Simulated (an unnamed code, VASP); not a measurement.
# Cross-check of Ga2SbAs (ordered alloy, x = 0.5, built in the cubic cell of 8 atoms (invented)) between VASP and the unnamed code, part 2 of 2

Wanted: the spread between two codes on one cell, functional and k mesh. The cell is generated by rule, not measured, and may not be a known phase. The cell is taken from a series of runs on this material, whose earlier steps may have relaxed, scaled, displaced or heated it; both programs get it as it stands.

VASP 6.6.1 and the unnamed code.

So far: Starting point; the unnamed code: relaxation of cell and atoms, r2SCAN.

### Step 3. VASP: relaxation of cell and atoms, r2SCAN

Level of this step: r2SCAN; plane waves and PAW (Sb, As, Ga_d); invented cell (VASP).

The same cell, functional, mesh and smearing now go to VASP, with its own data sets.

Lines of VASP's logs that name or quote its potential files are left out.

Contents of INCAR:

```
SYSTEM = Ga2SbAs
PREC = Accurate
ENCUT = 550
EDIFF = 1E-07
NELM = 120
ISMEAR = 0
SIGMA = 0.01
LREAL = .FALSE.
ALGO = Normal
METAGGA = R2SCAN
LASPH = .TRUE.
NBANDS = 24
LORBIT = 11
LWAVE = .FALSE.
LCHARG = .FALSE.
ISIF = 3
IBRION = 2
NSW = 80
EDIFFG = -0.005
GGA_COMPAT = .FALSE.
NELMIN = 4
EFERMI = MIDGAP
LMIXTAU = .TRUE.
KPAR = 2
```

Contents of POSCAR:

```
Ga2SbAs
1.0
    4.1769000000      0.0000000000      0.0000000000
    0.0000000000      4.1769000000      0.0000000000
    0.0000000000      0.0000000000      5.9005930000
Sb As Ga
1 1 2
Direct
    0.0000000000      0.0000000000      0.0000000000
    0.5000000000      0.5000000000      0.5000000000
    0.0000000000      0.5000000000      0.7329793802
    0.5000000000      0.0000000000      0.2670206198
```

Contents of KPOINTS:

```
Automatic mesh
0
Gamma
8 8 6
0 0 0
```

Potentials, in the order of the species: Sb, As and Ga_d (PBE family, release 64).

Started as:

```bash
$ mpirun -np 2 vasp_std
```

Numbers of over 12 decimals in the logs are rounded to 6 here.

Log:

```text
[banner, memory and clock lines left out]
running    2 mpi-ranks, on    1 nodes
 distrk:  each k-point on    1 cores,    2 groups
 distr:  one band on    1 cores,    1 groups

 POSCAR found type information on POSCAR SbAsGa
 POSCAR found :  3 types and       4 ions
|                                                                             |
|               ----> ADVICE to this user running VASP <----                  |
|                                                                             |
|     You enforced a specific xc type in the INCAR file but a different       |
|     [... a line on the potential file left out ...]
|     I HOPE YOU KNOW WHAT YOU ARE DOING!                                     |
|                                                                             |

 LDA part: xc-table for (None), standard interpolation
 POSCAR, INCAR and KPOINTS ok, starting setup
 FFT: planning ... GRIDC
 FFT: planning ... GRID_SOFT
 FFT: planning ... GRID
 WAVECAR not read
 entering main loop
       N       E                     dE             d eps       ncg     rms          rms(c)
DAV:   1     0.194141712224E+03    0.19414E+03   -0.17836E+04  2896   0.212E+03
DAV:   2    -0.422215602795E+02   -0.23636E+03   -0.23019E+03  3280   0.484E+02
DAV:   3    -0.677056981421E+02   -0.25484E+02   -0.25273E+02  3576   0.124E+02
DAV:   4    -0.684106273737E+02   -0.70493E+00   -0.70443E+00  3280   0.230E+01
DAV:   5    -0.684288852584E+02   -0.18258E-01   -0.18256E-01  3760   0.340E+00    0.427E+00
DAV:   6    -0.659586851129E+02    0.24702E+01   -0.95212E-01  3752   0.146E+01    0.278E+00
DAV:   7    -0.634789990567E+02    0.24797E+01   -0.61974E-01  3016   0.658E+00    0.125E+00
DAV:   8    -0.644796901810E+02   -0.10007E+01   -0.84984E-01  2968   0.546E+00    0.507E-01
DAV:   9    -0.644852368334E+02   -0.55467E-02   -0.66835E-02  3232   0.196E+00    0.375E-01
DAV:  10    -0.644855781343E+02   -0.34130E-03   -0.15816E-02  3312   0.112E+00    0.233E-01
DAV:  11    -0.644958882879E+02   -0.10310E-01   -0.97128E-02  2896   0.227E+00    0.646E-02
DAV:  12    -0.645111142358E+02   -0.15226E-01   -0.91712E-03  3232   0.815E-01    0.880E-02
DAV:  13    -0.645133881161E+02   -0.22739E-02   -0.95515E-04  3336   0.212E-01    0.877E-02
DAV:  14    -0.645076745319E+02    0.57136E-02   -0.67524E-03  2944   0.649E-01    0.169E-02
[...]
DAV:  19    -0.645139480384E+02   -0.80796E-04   -0.57928E-05  2976   0.621E-02    0.137E-02
DAV:  20    -0.645139412062E+02    0.68322E-05   -0.75372E-06  3416   0.255E-02    0.135E-02
DAV:  21    -0.645139608162E+02   -0.19610E-04   -0.99648E-06  3024   0.235E-02    0.684E-03
DAV:  22    -0.645139727641E+02   -0.11948E-04   -0.14506E-05  3224   0.344E-02    0.567E-03
DAV:  23    -0.645139733526E+02   -0.58849E-06   -0.21345E-06  3344   0.944E-03    0.533E-03
DAV:  24    -0.645139755859E+02   -0.22334E-05   -0.82994E-07  2520   0.739E-03    0.247E-03
DAV:  25    -0.645139761106E+02   -0.52471E-06   -0.13791E-07  2208   0.376E-03    0.622E-04
DAV:  26    -0.645139761481E+02   -0.37484E-07   -0.20250E-08  1688   0.131E-03
   1 F= -.64513976E+02 E0= -.64513976E+02  d E =-.645140E+02
[...]
2 F= -.64514059E+02 E0= -.64514059E+02  d E =-.824293E-04
[...]
3 F= -.64514057E+02 E0= -.64514057E+02  d E =-.808677E-04
 curvature:  -0.57 expect dE=-0.232E-04 dE for cont linesearch -0.658E-07
 trial: gam= 0.24226 g(F)=  0.853E-05 g(S)=  0.324E-04 ort =-0.468E-05 (trialstep = 0.103E+01)
 search vector abs. value=  0.498E-04
 bond charge predicted
       N       E                     dE             d eps       ncg     rms          rms(c)
DAV:   1    -0.645141763887E+02   -0.11935E-03   -0.76731E-03  3648   0.824E-01    0.735E-02
DAV:   2    -0.645141129481E+02    0.63441E-04   -0.59304E-04  3544   0.325E-01    0.346E-02
DAV:   3    -0.645140841992E+02    0.28749E-04   -0.71885E-05  3984   0.930E-02    0.899E-03
DAV:   4    -0.645140828486E+02    0.13506E-05   -0.28625E-05  2968   0.497E-02    0.163E-03
DAV:   5    -0.645140900698E+02   -0.72212E-05   -0.44094E-06  3048   0.169E-02    0.108E-03
DAV:   6    -0.645140880663E+02    0.20035E-05   -0.60132E-07  2896   0.599E-03    0.469E-04
DAV:   7    -0.645140885460E+02   -0.47976E-06   -0.53597E-07  2488   0.591E-03    0.189E-04
DAV:   8    -0.645140885293E+02    0.16700E-07   -0.33261E-08  1800   0.140E-03
   4 F= -.64514089E+02 E0= -.64514089E+02  d E =-.315135E-04
 trial-energy change:   -0.000032  1 .order   -0.000021   -0.000041   -0.000002
 step:   1.0458(harm=  1.0765)  dis= 0.00088  next Energy=   -64.514089 (dE=-0.315E-04)
 reached required accuracy - stopping structural energy minimisation
```

OUTCAR, selected parts (step 3):

```text
ion  position               nearest neighbor table
   1  0.000  0.000  0.000-   3 2.62   4 2.62   3 2.62   4 2.62
   2  0.500  0.500  0.500-   3 2.50   4 2.50   4 2.50   3 2.50
   3  0.000  0.500  0.733-   2 2.50   2 2.50   1 2.62   1 2.62
   4  0.500  0.000  0.267-   2 2.50   2 2.50   1 2.62   1 2.62

  LATTYP: Found a simple tetragonal cell.
 ALAT       =     4.1769000000
 C/A-ratio  =     1.4126727956

 Subroutine GETGRP returns: Found  8 space group operations
 (whereof  8 operations were pure point group operations)

The static configuration has the point symmetry D_2d.

 Found     60 irreducible k-points:

   k-points           NKPTS =     60   k-points in BZ     NKDIM =     60   number of bands    NBANDS=     24

   dimension x,y,z NGX =    32 NGY =   32 NGZ =   48
   dimension x,y,z NGXF=    64 NGYF=   64 NGZF=   96

   ENCUT  =  550.0 eV  40.42 Ry    6.36 a.u.   7.99  7.99 11.28*2*pi/ulx,y,z

   NELECT =      36.0000    total number of electrons

 k-points in reciprocal lattice and weights: Automatic mesh
   0.00000000  0.00000000  0.00000000       0.003
   0.12500000  0.00000000  0.00000000       0.010
   0.25000000  0.00000000  0.00000000       0.010
   0.37500000  0.00000000  0.00000000       0.010
   0.50000000  0.00000000  0.00000000       0.005
   0.12500000  0.12500000  0.00000000       0.010
   0.25000000  0.12500000  0.00000000       0.021
   0.37500000  0.12500000  0.00000000       0.021
   0.50000000  0.12500000  0.00000000       0.010
[...]
0.50000000  0.37500000  0.50000000       0.010
   0.50000000  0.50000000  0.50000000       0.003

 average (electrostatic) potential at core
       1 -92.9688       2 -54.7654       3 -70.9279       4 -70.9279

 E-fermi :   4.3715

 k-point     1 :       0.0000    0.0000    0.0000
  band No.  band energies     occupation
    ...
     14       1.3796      2.00000
     15       1.3796      2.00000
     16       4.1549      2.00000
     17       4.2593      2.00000
     18       4.2593      2.00000
     19       4.4838      0.00000
     20       5.6181      0.00000
     21       6.1241      0.00000
     22       7.6584      0.00000
     23       7.6584      0.00000
    ...

 k-point     2 :       0.1250    0.0000    0.0000
  band No.  band energies     occupation
    ...
     14       0.8907      2.00000
     15       1.4795      2.00000
     16       2.7856      2.00000
     17       3.7439      2.00000
     18       4.1965      2.00000
     19       5.3297      0.00000
     20       6.0844      0.00000
     21       6.8110      0.00000
     22       7.7751      0.00000
     23       7.7773      0.00000
    ...

 k-point     3 :       0.2500    0.0000    0.0000
  band No.  band energies     occupation
    ...
     14       0.2677      2.00000
     15       1.1437      2.00000
     16       1.7618      2.00000
     17       2.7842      2.00000
     18       3.9889      2.00000
     19       5.7488      0.00000
     20       6.6979      0.00000
     21       8.0884      0.00000
     22       8.1309      0.00000
     23       8.5183      0.00000
    ...

  Total       -0.0045457     -0.0045457      0.0006820      0.0000000      0.0000000     -0.0000000
  in kB       -0.0706712     -0.0706712      0.0106030      0.0000000      0.0000000     -0.0000000
  external PRESSURE =      -0.0435798 kB  Pullay stress =       0.0000000 kB

  energy-cutoff  :      550.00
  volume of cell :      103.05
      direct lattice vectors                 reciprocal lattice vectors
     4.176957581  0.000000000  0.000000000     0.239408704  0.000000000  0.000000000
     0.000000000  4.176957581  0.000000000     0.000000000  0.239408704  0.000000000
    -0.000000000  0.000000000  5.906722031    -0.000000000  0.000000000  0.169298639

 POSITION                                       TOTAL-FORCE (eV/Angst)
 -----------------------------------------------------------------------------------
      4.17696      0.00000      0.00000         0.000000      0.000000      0.000000
      2.08848      2.08848      2.95336         0.000000     -0.000000      0.000000
     -0.00000      2.08848      4.32681        -0.000000      0.000000      0.000797
      2.08848      0.00000      1.57991         0.000000      0.000000     -0.000797
 -----------------------------------------------------------------------------------
    total drift:                                0.000000      0.000000     -0.000000

  FREE ENERGIE OF THE ION-ELECTRON SYSTEM (eV)
  ---------------------------------------------------
  free  energy   TOTEN  =       -64.5140885293 eV

  energy  without entropy=      -64.5140885293  energy(sigma->0) =      -64.51408853

 reached required accuracy - stopping structural energy minimisation

 total charge
# of ion       s       p       d       tot
------------------------------------------
    1        1.102   1.396   0.030   2.527
    2        1.211   1.581   0.030   2.821
    3        0.862   0.768   9.979  11.608
    4        0.862   0.768   9.979  11.608
--------------------------------------------------
tot          4.036   4.513  20.017  28.565

[... 3 further parts left out ...]
```

CONTCAR:

```
Ga2SbAs
   1.00000000000000
     4.1769575814331361    0.0000000000000000    0.0000000000000000
     0.0000000000000000    4.1769575814331361    0.0000000000000000
    -0.0000000000000000    0.0000000000000000    5.9067220310699851
  Sb              As              Ga
     1     1     2
Direct
     1.0000000000000000    0.0000000000000000    0.0000000000000000
     0.5000000000000000    0.5000000000000000    0.5000000000000000
     0.0000000000000000    0.5000000000000000    0.7325238104940427
     0.5000000000000000    0.0000000000000000    0.2674761895059575
```

The PAW data sets were made with PBE, which is usual practice but a small mismatch for other functionals. The run keeps the 8 symmetry operations of its start, so it cannot find a distortion of lower symmetry.

### Step 4. Comparison

Known differences besides the potentials themselves: VASP keeps PBE cores, the unnamed code makes them for the functional; the data sets hold 56 valence electrons in the unnamed code (on its PAW soft_1 files) and 36 in VASP; the cutoff is 500 eV in the unnamed code and 550 eV in VASP; the unnamed code adds a Pulay correction to the stress that steers its cell, VASP none. Total energies have different zeros and are not compared.

Compared:

```tsv
quantity	unnamed code	VASP	difference
volume (Å³)	102.89	103.05	-0.16 %
edge a after relaxation, in the typed setting (Å)	4.174	4.177	-0.07 %
edge c after relaxation, in the typed setting (Å)	5.906	5.907	-0.01 %
```

### Step 5. Results

```yaml
difference_in_volume_relaxation_of_cell_and_atoms_r2scan: -0.16 %
```

**Reading.** The difference in volume is -0.16 % (relaxation of cell and atoms, r2SCAN), within the 1.2 % picked in this series as the mark of a large difference, as far as the stopping tolerances let one tell. The data sets hold unlike numbers of valence electrons (56 in the unnamed code and 36 in VASP), so part of the differences may come from the potentials. 1 further pair of this series is not shown here. Such differences can come from data sets, numerical settings and the points named under the comparisons, not from the functional's error against experiment.

[Lines on the potential files, build, host, timing and source positions are cut from VASP's logs without a mark.]

[Logs are printed without paths, hosts, clocks, repeated set-up lines and the standing remarks that a program may print on its own settings, such as how far it seeks lower states.]

[Hosts, paths, dates, database ids (printed as entryN), source tags and the programs' standing remarks are cut or masked in the printed files.]

[VASP runs that did not converge can be left out without a line of their own.]
